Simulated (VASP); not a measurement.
Calculation: PBE GGA with D3 dispersion (Becke-Johnson damping), VASP's PBE PAW potentials (set 64) (plane waves; VASP).

VASP input:

KPOINTS:
```
Automatic mesh
0
Gamma
7 7 4
0 0 0
```

File POSCAR:
```
SnS2
1
    1.8159329893    -3.1452884781     0.0000000000
    1.8159329893     3.1452884781     0.0000000000
    0.0000000000     0.0000000000     5.7451182405
Sn S
1 2
Direct
  0.0000000000   0.0000000000   0.0000000000
  0.3333330000   0.6666670000   0.2543552760
  0.6666670000   0.3333330000   0.7456447240
```

**INCAR**
```
SYSTEM=SnS2
PREC=Accurate; ENCUT=520; LREAL=.FALSE.
LASPH=.TRUE.
EDIFF=1E-7; NELM=100; ALGO=Normal
LMAXMIX=4
ISMEAR=0; SIGMA=0.05
GGA=PE; IVDW=12
IBRION=2; NSW=30; ISIF=4
EDIFFG=-0.01
LWAVE=.FALSE.; LCHARG=.FALSE.
```

POTCAR, in this order: Sn_d S (PBE.64 set). Program: vasp_std.

Question: Estimate the energy per atom (σ→0), dispersion energy.

Answer: 
```
Quantity                        Value
---------------------  --------------
energy per atom (σ→0)  -4.710 eV/atom
dispersion energy           -1.019 eV
```

### OSZICAR
```
...
DAV:   1    -0.131150037044E+02   -0.31523E-02   -0.15637E-01   958   0.285E+00    0.362E-01
DAV:   2    -0.131132796403E+02    0.17241E-02   -0.10390E-02  1154   0.118E+00    0.187E-01
DAV:   3    -0.131125066317E+02    0.77301E-03   -0.13986E-03  1254   0.417E-01    0.992E-02
DAV:   4    -0.131123669810E+02    0.13965E-03   -0.29838E-04  1310   0.225E-01    0.278E-02
DAV:   5    -0.131123616086E+02    0.53724E-05   -0.57009E-05  1444   0.791E-02    0.114E-02
DAV:   6    -0.131123617447E+02   -0.13607E-06   -0.93314E-06  1068   0.290E-02    0.447E-03
DAV:   7    -0.131123618152E+02   -0.70523E-07   -0.71242E-07  1177   0.100E-02
   6 F= -.14130971E+02 E0= -.14130971E+02  d E =-.256653E-02
```

The compound is SnS2 in the 1T layered structure. This cell is one point of a volume scan, at 0.97 of the reference volume. Symmetry was kept, so distortions that lower it aren't found.
